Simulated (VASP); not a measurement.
Method: PBE GGA with D3 dispersion (Becke-Johnson damping), VASP's PBE PAW potentials (set 64) (plane waves; VASP).

VASP input:

File POSCAR:
```
ZrSe2 monolayer
1
    3.7399218225     0.0000000000     0.0000000000
   -1.8699609113     3.2388675287     0.0000000000
    0.0000000000     0.0000000000    18.8159398456
Se Zr
2 1
Direct
  0.6666670000   0.3333330000   0.4181610000
  0.3333330000   0.6666670000   0.5818390000
  0.0000000000   0.0000000000   0.5000000000
```

### INCAR
```
# general
SYSTEM  = ZrSe2 monolayer
PREC    = Normal
ENCUT   = 400
LREAL   = F
LASPH   = T

# electronic loop
EDIFF   = 1E-5
NELM    = 100
NELMIN  = 4
ALGO    = Normal
LMAXMIX = 4

# smearing
ISMEAR  = 0
SIGMA   = 0.05

# functional
GGA     = PE
IVDW    = 12

# ions
IBRION  = 2
NSW     = 50
ISIF    = 4
EDIFFG  = -0.03

# output
LWAVE   = T
LCHARG  = F
```

**KPOINTS**
```
Automatic
0
Gamma
 12 12 1
0 0 0
```

POTCAR, in this order: Se Zr_sv (PBE.64 set). Program: vasp_std.

The run wrote:

**OSZICAR**
```
       N       E                     dE             d eps       ncg     rms          rms(c)
DAV:   1     0.169415332452E+03    0.16942E+03   -0.95590E+03   736   0.948E+02
DAV:   2    -0.349247795802E+01   -0.17291E+03   -0.17078E+03   808   0.239E+02
DAV:   3    -0.205833247534E+02   -0.17091E+02   -0.16888E+02  1168   0.719E+01
DAV:   4    -0.210364254819E+02   -0.45310E+00   -0.45290E+00   864   0.108E+01
DAV:   5    -0.210579245381E+02   -0.21499E-01   -0.21499E-01  1040   0.168E+00    0.149E+01
DAV:   6    -0.195976251609E+02    0.14603E+01   -0.66324E+00   704   0.140E+01    0.615E+00
DAV:   7    -0.195270819101E+02    0.70543E-01   -0.53749E-01   808   0.437E+00    0.214E+00
DAV:   8    -0.195279065973E+02   -0.82469E-03   -0.76403E-02   888   0.166E+00    0.507E-01
DAV:   9    -0.195262732941E+02    0.16333E-02   -0.75565E-03   888   0.696E-01    0.180E-01
DAV:  10    -0.195254033038E+02    0.86999E-03   -0.15238E-03   952   0.261E-01    0.785E-02
DAV:  11    -0.195253100158E+02    0.93288E-04   -0.77035E-05   808   0.559E-02    0.291E-02
DAV:  12    -0.195251581504E+02    0.15187E-03   -0.53756E-04   840   0.919E-02    0.222E-02
DAV:  13    -0.195254285083E+02   -0.27036E-03   -0.62485E-05   768   0.423E-02    0.146E-02
DAV:  14    -0.195254760139E+02   -0.47506E-04   -0.25787E-05   728   0.199E-02    0.108E-02
DAV:  15    -0.195255424832E+02   -0.66469E-04   -0.19068E-05   688   0.159E-02    0.483E-03
DAV:  16    -0.195255628611E+02   -0.20378E-04   -0.15974E-06   688   0.559E-03    0.389E-03
DAV:  17    -0.195256076042E+02   -0.44743E-04   -0.28261E-06   576   0.528E-03    0.837E-04
DAV:  18    -0.195256332099E+02   -0.25606E-04   -0.18999E-06   616   0.385E-03    0.133E-03
DAV:  19    -0.195256407385E+02   -0.75286E-05   -0.35881E-07   536   0.199E-03
   1 F= -.20361804E+02 E0= -.20361804E+02  d E =-.203618E+02
       N       E                     dE             d eps       ncg     rms          rms(c)
DAV:   1    -0.195591369852E+02   -0.33504E-01   -0.18823E+00   608   0.911E+00    0.784E-01
DAV:   2    -0.195607158686E+02   -0.15789E-02   -0.92852E-02   768   0.164E+00    0.370E-01
DAV:   3    -0.195595859255E+02    0.11299E-02   -0.44542E-03   840   0.411E-01    0.228E-01
DAV:   4    -0.195590576607E+02    0.52826E-03   -0.10791E-03   848   0.210E-01    0.606E-02
DAV:   5    -0.195589791957E+02    0.78465E-04   -0.11205E-04   984   0.644E-02    0.233E-02
DAV:   6    -0.195589704173E+02    0.87784E-05   -0.30713E-05   704   0.346E-02
   2 F= -.20393681E+02 E0= -.20393681E+02  d E =-.318773E-01
       N       E                     dE             d eps       ncg     rms          rms(c)
DAV:   1    -0.195645284687E+02   -0.55493E-02   -0.69219E-01   608   0.551E+00    0.475E-01
DAV:   2    -0.195651276975E+02   -0.59923E-03   -0.33869E-02   776   0.994E-01    0.218E-01
DAV:   3    -0.195646828453E+02    0.44485E-03   -0.16536E-03   824   0.249E-01    0.136E-01
DAV:   4    -0.195644669469E+02    0.21590E-03   -0.43093E-04   840   0.129E-01    0.370E-02
DAV:   5    -0.195644395281E+02    0.27419E-04   -0.50085E-05   800   0.428E-02    0.147E-02
DAV:   6    -0.195644542959E+02   -0.14768E-04   -0.17557E-05   592   0.240E-02    0.430E-03
DAV:   7    -0.195644789557E+02   -0.24660E-04   -0.63356E-06   456   0.112E-02    0.314E-03
DAV:   8    -0.195645247812E+02   -0.45826E-04   -0.10257E-05   560   0.114E-02    0.128E-03
DAV:   9    -0.195645406773E+02   -0.15896E-04   -0.16794E-06   536   0.526E-03    0.991E-04
DAV:  10    -0.195645489129E+02   -0.82356E-05   -0.65833E-07   528   0.306E-03
   3 F= -.20398262E+02 E0= -.20398262E+02  d E =-.364589E-01
       N       E                     dE             d eps       ncg     rms          rms(c)
DAV:   1    -0.195645068465E+02    0.33831E-04   -0.71686E-03   624   0.560E-01    0.489E-02
DAV:   2    -0.195645117614E+02   -0.49149E-05   -0.34273E-04   832   0.100E-01    0.218E-02
DAV:   3    -0.195645082846E+02    0.34768E-05   -0.13972E-05   568   0.238E-02    0.138E-02
DAV:   4    -0.195645065979E+02    0.16867E-05   -0.44859E-06   504   0.151E-02
   4 F= -.20398325E+02 E0= -.20398325E+02  d E =-.365213E-01
       N       E                     dE             d eps       ncg     rms          rms(c)
DAV:   1    -0.195790399358E+02   -0.14532E-01   -0.45535E-01   608   0.499E+00    0.470E-01
DAV:   2    -0.195730554317E+02    0.59845E-02   -0.27619E-02   696   0.103E+00    0.220E-01
DAV:   3    -0.195718811401E+02    0.11743E-02   -0.19645E-03   920   0.289E-01    0.106E-01
DAV:   4    -0.195714544556E+02    0.42668E-03   -0.91553E-04   848   0.196E-01    0.334E-02
DAV:   5    -0.195714899974E+02   -0.35542E-04   -0.89107E-05   744   0.528E-02    0.170E-02
DAV:   6    -0.195715681080E+02   -0.78111E-04   -0.24000E-05   576   0.271E-02    0.841E-03
DAV:   7    -0.195716618657E+02   -0.93758E-04   -0.19466E-05   664   0.205E-02    0.436E-03
DAV:   8    -0.195717873517E+02   -0.12549E-03   -0.31153E-05   736   0.209E-02    0.398E-03
DAV:   9    -0.195718337053E+02   -0.46354E-04   -0.80738E-06   632   0.998E-03    0.118E-03
DAV:  10    -0.195718528507E+02   -0.19145E-04   -0.43274E-06   600   0.603E-03    0.102E-03
DAV:  11    -0.195718580385E+02   -0.51878E-05   -0.12536E-06   576   0.344E-03
   5 F= -.20401338E+02 E0= -.20401338E+02  d E =-.301323E-02
       N       E                     dE             d eps       ncg     rms          rms(c)
DAV:   1    -0.196174647637E+02   -0.45612E-01   -0.21424E+00   616   0.108E+01    0.101E+00
DAV:   2    -0.195900293482E+02    0.27435E-01   -0.12573E-01   696   0.220E+00    0.475E-01
DAV:   3    -0.195846804902E+02    0.53489E-02   -0.95838E-03   920   0.636E-01    0.227E-01
DAV:   4    -0.195830297653E+02    0.16507E-02   -0.41070E-03   856   0.421E-01    0.714E-02
DAV:   5    -0.195830880382E+02   -0.58273E-04   -0.40646E-04   792   0.113E-01    0.367E-02
DAV:   6    -0.195833143056E+02   -0.22627E-03   -0.11241E-04   640   0.591E-02    0.181E-02
DAV:   7    -0.195835547291E+02   -0.24042E-03   -0.77943E-05   744   0.420E-02    0.903E-03
DAV:   8    -0.195838442723E+02   -0.28954E-03   -0.99248E-05   784   0.412E-02    0.846E-03
DAV:   9    -0.195839629288E+02   -0.11866E-03   -0.34290E-05   688   0.216E-02    0.244E-03
DAV:  10    -0.195839995131E+02   -0.36584E-04   -0.11173E-05   640   0.111E-02    0.226E-03
DAV:  11    -0.195840091965E+02   -0.96834E-05   -0.47808E-06   608   0.636E-03
   6 F= -.20404128E+02 E0= -.20404128E+02  d E =-.580289E-02
```

File OUTCAR:
```
------------------------ aborting loop because EDIFF is reached ----------------------------------------
 Edisp (eV)   -0.82012
  FORCE on cell =-STRESS in cart. coord.  units (eV):
  Direction    XX          YY          ZZ          XY          YZ          ZX
  --------------------------------------------------------------------------------------
  Total       0.00327     0.00327     0.02474    -0.00000    -0.00000    -0.00000
  in kB       0.02302     0.02302     0.17388    -0.00000    -0.00000    -0.00000
  external pressure =        0.07 kB  Pullay stress =        0.00 kB
  volume of cell :      227.92
      direct lattice vectors                 reciprocal lattice vectors
     3.755410941 -0.000000000 -0.000000000     0.266282443  0.153738228  0.000000000
    -1.877705470  3.252281534  0.000000000     0.000000000  0.307476456  0.000000000
    -0.000000000 -0.000000000 18.661047786     0.000000000 -0.000000000  0.053587559
  FREE ENERGIE OF THE ION-ELECTRON SYSTEM (eV)
  ---------------------------------------------------
  free  energy   TOTEN  =       -20.4041277482 eV

  energy  without entropy=      -20.4041277478  energy(sigma->0) =      -20.40412775

 reached required accuracy - stopping structural energy minimisation
```
(Selected blocks of OUTCAR.)

File CONTCAR:
```
ZrSe2 monolayer
   1.00000000000000
     3.7554109407120864   -0.0000000000045235   -0.0000000000000000
    -1.8777054704101674    3.2522815343023517    0.0000000000000000
    -0.0000000000000000   -0.0000000000000001   18.6610477859531123
  Se              Zr
     2     1
Direct
     0.6666669999999968    0.3333330000000032    0.4146322707344545
     0.3333330000000032    0.6666669999999968    0.5853677292655456
     0.0000000000000000    0.0000000000000000    0.5000000000000000
```

**OUTCAR**
```
 val. band max:       -2.2112561175   @ k =   0.0000   0.0000   0.0000

 cond. band min:      -1.8288484264   @ k =   0.5000   0.0000   0.0000


 Fermi energy:        -2.0214608188

 k-point     1 :       0.0000    0.0000    0.0000
  band No.  band energies     occupation
      1     -51.6565      2.00000
      2     -29.7041      2.00000
      3     -29.5892      2.00000
      4     -29.5892      2.00000
      5     -15.2484      2.00000
      6     -14.3626      2.00000
      7      -6.3731      2.00000
      8      -4.7224      2.00000
      9      -4.7224      2.00000
     10      -3.4578      2.00000
     11      -2.2113      2.00000
     12      -2.2113      2.00000
     13      -1.1117      0.00000
     14      -1.1117      0.00000
     15      -0.5872      0.00000
     16       2.2691      0.00000

 k-point     2 :       0.0833    0.0000    0.0000
  band No.  band energies     occupation
      1     -51.6555      2.00000
      2     -29.7008      2.00000
      3     -29.6028      2.00000
      4     -29.5921      2.00000
      5     -15.1853      2.00000
      6     -14.3589      2.00000
      7      -6.2831      2.00000
      8      -4.9480      2.00000
      9      -4.6883      2.00000
     10      -3.2541      2.00000
     11      -2.8120      2.00000
     12      -2.4769      2.00000
     13      -1.0426      0.00000
     14      -0.8228      0.00000
     15      -0.4184      0.00000
     16       1.8207      0.00000

 k-point     3 :       0.1667    0.0000    0.0000
  band No.  band energies     occupation
      1     -51.6530      2.00000
      2     -29.6922      2.00000
      3     -29.6398      2.00000
      4     -29.6002      2.00000
      5     -15.0091      2.00000
      6     -14.3476      2.00000
      7      -6.0352      2.00000
      8      -5.3213      2.00000
      9      -4.6107      2.00000
     10      -3.8561      2.00000
     11      -3.0142      2.00000
     12      -2.8926      2.00000
     13      -1.1772      0.00000
...
```

The cell is a sheet with vacuum, built from ZrSe2 (1T layered).
